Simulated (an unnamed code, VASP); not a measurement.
## WSe2 (2H-WSe2 bilayer, 3R (AB)) in two plane-wave programs

One calculation is typed for both programs; each brings its own data sets. How far apart do they land? Of the first pair: The structure shown is the start of the unnamed-code relaxation below; VASP solves that cell, so the two are compared at the walk's first step.

Program: the unnamed code. Level of theory: plane waves, with VASP 6.6.1 beside it; PBE with D3(BJ). Results are calculated unless marked as measured.

### Step 1. The starting structure

The cell holds 6 atoms: 4 Se and 2 W. Its edges and angles: a = 3.320 Å, b = 3.320 Å, c = 52.181 Å, α = 90.0°, β = 90.0°, γ = 120.0°. Vacuum lies along c.

### Step 2. The unnamed code: relaxation, PBE with D3(BJ)

The unnamed code runs on its default PAW (the set named soft_2) files.

The two programs are compared at the cell with which this relaxation starts, whose forces are those of its first step.

input.yaml reads:

```yaml
crystal:
  lattice:
    - [3.32, 0.0, 0.0]
    - [-1.66, 2.8752043406, 0.0]
    - [0.0, 0.0, 52.180695867]
  atoms:
    - { symbol: Se, position: [0.3333333333, 0.6666666667, 0.3986148451] }
    - { symbol: W, position: [0.0, 0.0, 0.4344551867] }
    - { symbol: Se, position: [0.3333333333, 0.6666666667, 0.4702955284] }
    - { symbol: Se, position: [0.6666666667, 0.3333333333, 0.5297044716] }
    - { symbol: W, position: [0.3333333333, 0.6666666667, 0.5655448133] }
    - { symbol: Se, position: [0.6666666667, 0.3333333333, 0.6013851549] }
  periodic: [true, true, false]
kpoints:
  mp_grid: { grid: [12, 12, 1] }
hamiltonian:
  xc: pbe
  dispersion: d3bj
scf:
  occupations: { method: fermi_dirac, width: 0.05 }
  convergence: { dr2_threshold: 1.0e-09 }
relax:
  f_tol: 0.004
  max_steps: 90
  cell: {}
output:
  write_potential: true
  write_density: true
  volumetric_format: npy
```

The run is started by

```sh
$ dft run input.yaml --threads 4 --pin off --max-ram 8192MiB --backend cpu --events-out ev --progress --plain --runs-dir out
```

Numbers of over 12 decimals in the logs are rounded to 6 here.

The program printed:

```text
Warning: relax.cell: scf.convergence.dr2_threshold = 1e-9 eV is looser than the 1.41654749569e-10 eV advised for a relaxation that steers and ends on the stress (1e-10 eV for each atom of the cell: 6, times the square of relax.cell.stress_2d_tol = 0.05 N/m over 20.6 Å (the atoms' height at the walk's start and 5 Å past either face), 2.429e-2 GPa, over a crystal's default 0.05). What an SCF threshold leaves in a stress goes as its square root, and in the free energy as the threshold itself, and one threshold admits the most on a small cell: [figures from the program's tests cut] Set scf.convergence.dr2_threshold to 1.41654749569e-10 eV or tighter. [rest of the remark cut]
Engine: dft, aarch64-unknown-linux-gnu
Pseudopotentials: kind: paw
Pseudopotential: Se, paw, valence charge 16, recommended cutoff 420 eV (normal), Se.paw
Pseudopotential: W, paw, valence charge 14, recommended cutoff 420 eV (normal), W.paw
Functional definition: PBE
  parameter kappa = 0.804
  parameter beta = 0.066725
  exchange = pbe_x(kappa = kappa, mu = beta*pi^2/3)
  correlation = pbe_c(beta = beta)
Crystal: 6 atoms, lattice volume = 498.100 Å³
Basis set: ecut = 420 eV, 9895 PW (Γ), exchange–correlation on 48×48×720 points (8 copies of the dense FFT grid, shifted against one another)
Bands: 56, of which v1, the nominal top of the filled ones, is band 46 counted from 1 (45 counted from 0)
Symmetry: 6 space group operations
Space group: P3m1 (ITA 156), of the structure as read, at distance tolerance 7.9e-5 Å
k-points: 19 of 144 (time reversal used)
Non-local potential: Se, projectors of the file, l = 0: 2, l = 1: 2, l = 2: 3, l = 3: 1
Non-local potential: W, projectors of the file, l = 0: 3, l = 1: 2, l = 2: 2, l = 3: 1
PAW form: soft (Blöchl's): semilocal exchange-correlation on the pseudo side does not see the compensation charge
PAW one-centre angular grid: Se, 590 points (default); XC on 64 Gauss nodes
PAW one-centre angular grid: W, 590 points (default); XC on 64 Gauss nodes
Initial density: superposition of atomic densities (neutral atoms: chi_scale 0, normalization atom), corrected by the library's trained network
Initial wavefunctions: pseudopotential atomic-orbital guess
Functional: x = pbe(κ = 0.804, μ = 0.219515), c = pbe(β = 0.066725)
SCF iter   1: F=—  HF=-42650.457086 eV  |F-HF|=—  |Δ(HF+E_count)|=         —  Δρ=2.57e-3  dr2=6.39e-2  ethr=1.77e-3  ⟨swp⟩=13.6  Hψ=5778  notcnv=0
preconditioner: auto → Resta (q_TF=auto, 2.059 Å⁻¹)  ε∞=2.6  [insulator: Δε(μ)=0.905 eV  Ē_g=8.018 eV  σ=0.050 eV  W_gap=1.00  n_scr=34 (ndim 8)  ℏωp=10.0 eV  f_vac=0.727  D(μ)=0.00/eV (n_scr^D=0)  ε∞_Penn≈2.6  vacuum switching on, ρ_ref=4.7e-3 e/Å³]
SCF iter   2: F=—  HF=-42650.480005 eV  |F-HF|=—  |Δ(HF+E_count)|=   2.29e-2  Δρ=2.21e-3  dr2=2.13e-1  ethr=6.94e-5  ⟨swp⟩=3.1  Hψ=2538  notcnv=0  defer=48
SCF iter   3: F=—  HF=-42650.467037 eV  |F-HF|=—  |Δ(HF+E_count)|=   1.30e-2  Δρ=1.14e-3  dr2=1.03e-2  ethr=6.94e-5  ⟨swp⟩=2.9  Hψ=1627  notcnv=0  defer=48
SCF iter   4: F=—  HF=-42650.470252 eV  |F-HF|=—  |Δ(HF+E_count)|=   3.22e-3  Δρ=7.37e-4  dr2=1.14e-2  ethr=1.12e-5  ⟨swp⟩=3.1  Hψ=1723  notcnv=0  defer=48
SCF iter   5: F=—  HF=-42650.469341 eV  |F-HF|=—  |Δ(HF+E_count)|=   9.11e-4  Δρ=1.12e-4  dr2=1.17e-4  ethr=1.12e-5  ⟨swp⟩=2.9  Hψ=1363  notcnv=0  defer=48
SCF iter   6: F=—  HF=-42650.469326 eV  |F-HF|=—  |Δ(HF+E_count)|=   1.54e-5  Δρ=4.83e-5  dr2=3.56e-5  ethr=1.28e-7  ⟨swp⟩=3.9  Hψ=2083  notcnv=0  defer=48
SCF iter   7: F=—  HF=-42650.469387 eV  |F-HF|=—  |Δ(HF+E_count)|=   6.15e-5  Δρ=4.95e-5  dr2=1.57e-4  ethr=3.87e-8  ⟨swp⟩=2.9  Hψ=1744  notcnv=0  defer=48
SCF iter   8: F=—  HF=-42650.469377 eV  |F-HF|=—  |Δ(HF+E_count)|=   9.59e-6  Δρ=1.52e-5  dr2=5.81e-6  ethr=3.87e-8  ⟨swp⟩=2.8  Hψ=1352  notcnv=0  defer=48
SCF iter   9: F=—  HF=-42650.469253 eV  |F-HF|=—  |Δ(HF+E_count)|=   1.24e-4  Δρ=1.18e-5  dr2=3.12e-6  ethr=6.32e-9  ⟨swp⟩=2.5  Hψ=1440  notcnv=0  defer=48
SCF iter  10: F=—  HF=-42650.469253 eV  |F-HF|=—  |Δ(HF+E_count)|=   1.32e-7  Δρ=5.46e-6  dr2=5.86e-7  ethr=3.39e-9  ⟨swp⟩=2.8  Hψ=1468  notcnv=0  defer=48
SCF iter  11: F=—  HF=-42650.469253 eV  |F-HF|=—  |Δ(HF+E_count)|=   2.02e-8  Δρ=1.56e-6  dr2=2.04e-8  ethr=6.37e-10  ⟨swp⟩=2.9  Hψ=1621  notcnv=0  defer=48
SCF iter  12: F=—  HF=-42650.469253 eV  |F-HF|=—  |Δ(HF+E_count)|=   6.36e-9  Δρ=5.51e-7  dr2=8.51e-9  ethr=2.22e-11  ⟨swp⟩=3.3  Hψ=2127  notcnv=0  defer=48
[...]
preconditioner: auto → Resta (q_TF=auto, 2.066 Å⁻¹)  ε∞=2.3  [insulator: Δε(μ)=1.309 eV  Ē_g=8.860 eV  σ=0.050 eV  W_gap=1.00  n_scr=34 (ndim 8)  ℏωp=10.1 eV  f_vac=0.743  D(μ)=0.00/eV (n_scr^D=0)  ε∞_Penn≈2.3  vacuum switching on, ρ_ref=5.7e-3 e/Å³]
SCF iter   2: F=—  HF=-42651.645541 eV  |F-HF|=—  |Δ(HF+E_count)|=   1.09e-4  Δρ=9.05e-6  dr2=6.18e-8  ethr=2.23e-10  ⟨swp⟩=5.2  Hψ=3310  notcnv=0
SCF iter   3: F=—  HF=-42651.645541 eV  |F-HF|=—  |Δ(HF+E_count)|=   4.15e-8  Δρ=2.37e-6  dr2=2.98e-8  ethr=6.72e-11  ⟨swp⟩=2.8  Hψ=2126  notcnv=0
SCF iter   4: F=—  HF=-42651.645541 eV  |F-HF|=—  |Δ(HF+E_count)|=  2.55e-10  Δρ=1.09e-6  dr2=2.21e-8  ethr=3.24e-11  ⟨swp⟩=3.1  Hψ=1766  notcnv=0
SCF iter   5: F=—  HF=-42651.645541 eV  |F-HF|=—  |Δ(HF+E_count)|=   1.72e-9  Δρ=4.92e-7  dr2=2.36e-9  ethr=2.40e-11  ⟨swp⟩=2.5  Hψ=1309  notcnv=0
SCF iter   6: F=-42651.645541 eV  HF=-42651.645541 eV  |F-HF|=2.91e-10  |Δ(HF+E_count)|=  2.18e-11  Δρ=2.18e-7  dr2=1.50e-10  ethr=1.09e-12  ⟨swp⟩=18.3  Hψ=8667  notcnv=0
SCF 7 converged in 6 iterations: F = -42651.645541 eV  dr2 = 1.50e-10
relax step   7: F+E_penalty+E_count = -42651.64554071 eV  Δ(F+E_penalty+E_count) = +4.690e-4 eV  max|allowed force component| = 2.714e-3 eV/Å  Δτ_max = 0.0000 Å  P = -0.004 N/m  Ω = 487.494 Å³  fix = [c, alpha, beta]  reactions: c -0.000 N/m  stress off target by 4.08e-3 N/m on what of the cell is left free  SCF on the basis re-selected at this cell (its energy is not comparable with the rows above)  (6 SCF iters)
basis re-selected at this cell: Δ(F+E_penalty+E_count) = +4.690e-4 eV, ΔP = +0.006 N/m vs the last step (what re-selecting the basis moved, of the pressure what is left beyond the Pulay correction that the steps carried, after the strain that the cell walked since its last selection, with what the two solves' SCF thresholds leave and, on support functions, any second-order correction that the steps lacked; it is no m [...]
WARN: The input density's exchange-correlation potential varies sharply where the density is thin. Do not read a vacuum level from v_tot or v_xc, or from such a field of the output density. On a cell that repeats whose density bears no net charge and no dipole along the vacuum's axis use v_es (v_loc + v_h of the components); under efield.dipole_correction with no amplitude use v_es + v_field, which holds any external [...]
SCF converged after 6 iterations
Free energy (F): -42651.645541 eV
Harris-Foulkes:  -42651.645541 eV  (|F-HF|=2.91e-10)
Internal energy: -42651.645541 eV  (E = F + TS)
E sigma→0 (E₀):  -42651.645541 eV
Entropy (-TS):   -0.000000 eV (-0.000 meV/atom)
Fermi energy:    -4.287417 eV
--- Per-component energies (eV) ---
  E_band       = -3312.618356
  E_kinetic    = 1378.837092
  E_local      = -747544.879833  (includes V_loc(G=0)·N_el)
  E_nonlocal   = -2379.776589
  E_hartree    = 372741.218911
  E_xc         = -952.900187
  E_vxc        = -873.330146  (∫ρ·V_xc dr)
  E_paw        = -24771.103690  (= ΣΔE_a)
  E_vpaw       = 624.097320  (= ΣTr[D̂ρ^β])
  E_aug_tail   = -0.002500  (compensation charges beyond the density's cutoff)
  E_ewald      = 358879.379344
  E_disp       = -2.418089  (pairwise vdW)
  E_smearing   = -0.000000  (= −TS)
  E_closure    = 0.000000  (closes the sum)
  Σ components = -42651.645541   (vs F -42651.645541, Δ=0.00e0)
--- Forces (eV/Å), atoms counted from 1 ---
  atom   1  Se     0.00000000    -0.00000000     0.00190863
  atom   2  W      0.00000000     0.00000000    -0.00004768
  atom   3  Se     0.00000000    -0.00000000    -0.00238391
  atom   4  Se     0.00000000    -0.00000000     0.00271339
  atom   5  W      0.00000000     0.00000000    -0.00037306
  atom   6  Se     0.00000000    -0.00000000    -0.00181948
  max |Σ_I F_I| component: 2.11e-6 eV/Å
--- 2D stress c σ (N/m, compression-positive) ---
       -0.004079       0.000000      -0.000000
        0.000000      -0.004079      -0.000000
       -0.000000      -0.000000      -0.000000
  P = ½ c Tr σ = -0.0041 N/m
--- Band table (eV; the first three rows and the last of 19) ---
  k-point 0: bands = [... 42 lower, -6.2064, -6.2064, -5.6637, -4.9041, -2.1528, -2.1528, -2.0568, -2.0568, ... 6 higher]
  k-point 1: bands = [... 42 lower, -6.2963, -6.1147, -5.6612, -5.0269, -2.3969, -2.3571, -2.2891, -2.2127, ... 6 higher]
  k-point 2: bands = [... 42 lower, -6.5658, -6.2062, -5.7602, -5.4424, -3.0728, -2.7677, -2.5282, -2.4662, ... 6 higher]
  k-point 18: bands = [... 42 lower, -7.5411, -7.4061, -5.1050, -5.0236, -3.4228, -3.3589, -2.3962, -2.3542, ... 6 higher]
  the weakly bound empty levels are not read free of the cell's end (no_gap_told)
--- Relaxed structure (6 steps of the walk, 6 accepted, 1 SCFs on fresh bases) ---
  F+E_penalty+E_count = -42651.64554071 eV   max|allowed force component| = 2.714e-3 eV/Å   (the final SCF, on the basis selected at the relaxed cell)
  cell:  # Å, volume = 487.4941 Å³
    - [3.284464, 0.0, 0]
    - [-1.642232, 2.844429, 0]
    - [0, 0, 52.180695867]
  atoms:
    - { symbol: Se, position: [0.333333, 0.666667, 0.406418] }
    - { symbol: W, position: [-1.6028904977977745e-17, -2.4671622769088913e-17, 0.438710] }
    - { symbol: Se, position: [0.333333, 0.666667, 0.470937] }
    - { symbol: Se, position: [0.666667, 0.333333, 0.529047] }
    - { symbol: W, position: [0.333333, 0.666667, 0.561307] }
    - { symbol: Se, position: [0.666667, 0.333333, 0.593582] }
```

Wall time 2.3 min (4 threads of Arm Neoverse V1, shared host); peak memory 1.1 GiB.

Reading the cycles: dr2 is the Hartree energy of the density residual (eV), the measure of convergence; HF is the Harris–Foulkes estimate of the energy, which meets the free energy F at convergence.

(Part 1 of 2 ends here.)

[Lines on the potential files, build, host, timing and source positions are cut from VASP's logs without a mark.]

[Logs are printed without paths, hosts, clocks, repeated set-up lines and the standing remarks that a program may print on its own settings, such as how far it seeks lower states.]

[Hosts, paths, dates, database ids (printed as entryN), source tags and the programs' standing remarks are cut or masked in the printed files.]

[VASP runs that did not converge can be left out without a line of their own.]
